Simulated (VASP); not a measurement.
Computed with PBEsol GGA, VASP's PBE PAW potentials (set 64) (plane waves; VASP).

VASP input:

**KPOINTS**
```
K-points
0
G
7 7 7
```

**POSCAR**
```
Li2S
1.0
  0.0000000000   2.8272200709   2.8272200709
  2.8272200709   0.0000000000   2.8272200709
  2.8272200709   2.8272200709   0.0000000000
Li S
2 1
direct
  0.2500000000   0.2500000000   0.2500000000
  0.7500000000   0.7500000000   0.7500000000
  0.0000000000   0.0000000000   0.0000000000
```

**INCAR**
```
SYSTEM = Li2S
PREC = Accurate; ENCUT = 620; LREAL = .FALSE.
LASPH = .TRUE.
EDIFF = 1E-6; NELM = 100; ALGO = Normal
ISMEAR = 0; SIGMA = 0.05
GGA = PS
IBRION = 2; NSW = 40; ISIF = 3
EDIFFG = -0.02
LWAVE = .FALSE.; LCHARG = .FALSE.
```

POTCAR, in this order: Li_sv S (PBE.64 set). Program: vasp_std.

Output of the run:

OUTCAR:
```
 ion  position               nearest neighbor table
   1  0.250  0.250  0.250-   3 2.45   3 2.45   3 2.45   3 2.45
   2  0.750  0.750  0.750-   3 2.45   3 2.45   3 2.45   3 2.45
   3  0.000  0.000  0.000-   2 2.45   2 2.45   2 2.45   1 2.45   1 2.45   1 2.45   2 2.45   1 2.45
  LATTYP: Found a face centered cubic cell.
 ALAT       =     5.6544401418
 Subroutine PRICEL returns:
 Original cell was already a primitive cell.
 Subroutine GETGRP returns: Found 48 space group operations
The static configuration has the point symmetry O_h .
The dynamic configuration has the point symmetry O_h .
 Subroutine INISYM returns: Found 48 space group operations
 Subroutine IBZKPT returns following result:
 Found     20 irreducible k-points:

 Following reciprocal coordinates:
            Coordinates               Weight
  0.000000  0.000000  0.000000      1.000000
  0.142857  0.000000  0.000000      8.000000
  0.285714  0.000000  0.000000      8.000000
  0.428571  0.000000  0.000000      8.000000
  0.142857  0.142857  0.000000      6.000000
  0.285714  0.142857  0.000000     24.000000
  0.428571  0.142857  0.000000     24.000000
 -0.428571  0.142857  0.000000     24.000000
...
```

OSZICAR:
```
       N       E                     dE             d eps       ncg     rms          rms(c)
DAV:   1     0.458040218812E+02    0.45804E+02   -0.61122E+03   400   0.130E+03
DAV:   2    -0.662262502179E+01   -0.52427E+02   -0.50558E+02   524   0.222E+02
DAV:   3    -0.123041304720E+02   -0.56815E+01   -0.56629E+01   666   0.605E+01
DAV:   4    -0.126677472470E+02   -0.36362E+00   -0.36339E+00   638   0.143E+01
DAV:   5    -0.126716900808E+02   -0.39428E-02   -0.39426E-02   568   0.163E+00    0.361E+00
DAV:   6    -0.123963391639E+02    0.27535E+00   -0.58848E-01   424   0.347E+00    0.264E+00
DAV:   7    -0.123729443510E+02    0.23395E-01   -0.17298E-01   576   0.206E+00    0.150E+00
DAV:   8    -0.123771585410E+02   -0.42142E-02   -0.25282E-02   538   0.121E+00    0.450E-01
DAV:   9    -0.123766645565E+02    0.49398E-03   -0.20796E-03   540   0.256E-01    0.184E-01
DAV:  10    -0.123769502513E+02   -0.28569E-03   -0.53539E-04   434   0.165E-01    0.862E-02
DAV:  11    -0.123769473704E+02    0.28810E-05   -0.32342E-05   590   0.488E-02    0.240E-02
DAV:  12    -0.123769489529E+02   -0.15825E-05   -0.54089E-06   446   0.172E-02    0.121E-02
DAV:  13    -0.123769487152E+02    0.23775E-06   -0.41079E-07   346   0.680E-03
   1 F= -.12376949E+02 E0= -.12376949E+02  d E =-.123769E+02
```

OUTCAR:
```
------------------------ aborting loop because EDIFF is reached ----------------------------------------
  FORCE on cell =-STRESS in cart. coord.  units (eV):
  Direction    XX          YY          ZZ          XY          YZ          ZX
  --------------------------------------------------------------------------------------
  Total       -0.0097754     -0.0097754     -0.0097754      0.0000000     -0.0000000     -0.0000000
  in kB       -0.3465261     -0.3465261     -0.3465261      0.0000000     -0.0000000     -0.0000000
  external PRESSURE =      -0.3465261 kB  Pullay stress =       0.0000000 kB
  volume of cell :       45.20
      direct lattice vectors                 reciprocal lattice vectors
     0.000000000  2.827220071  2.827220071    -0.176852168  0.176852168  0.176852168
     2.827220071  0.000000000  2.827220071     0.176852168 -0.176852168  0.176852168
     2.827220071  2.827220071  0.000000000     0.176852168  0.176852168 -0.176852168
 POSITION                                       TOTAL-FORCE (eV/Angst)
 -----------------------------------------------------------------------------------
      1.41361      1.41361      1.41361         0.000000      0.000000      0.000000
      4.24083      4.24083      4.24083        -0.000000     -0.000000     -0.000000
      0.00000      0.00000      0.00000        -0.000000     -0.000000     -0.000000
 -----------------------------------------------------------------------------------
    total drift:                                0.000000     -0.000000      0.000000
  FREE ENERGIE OF THE ION-ELECTRON SYSTEM (eV)
  ---------------------------------------------------
  free  energy   TOTEN  =       -12.3769487152 eV

  energy  without entropy=      -12.3769487152  energy(sigma->0) =      -12.37694872

 reached required accuracy - stopping structural energy minimisation
```
(Selected blocks of OUTCAR.)

The compound is Li2S in the antifluorite structure. It was relaxed first.
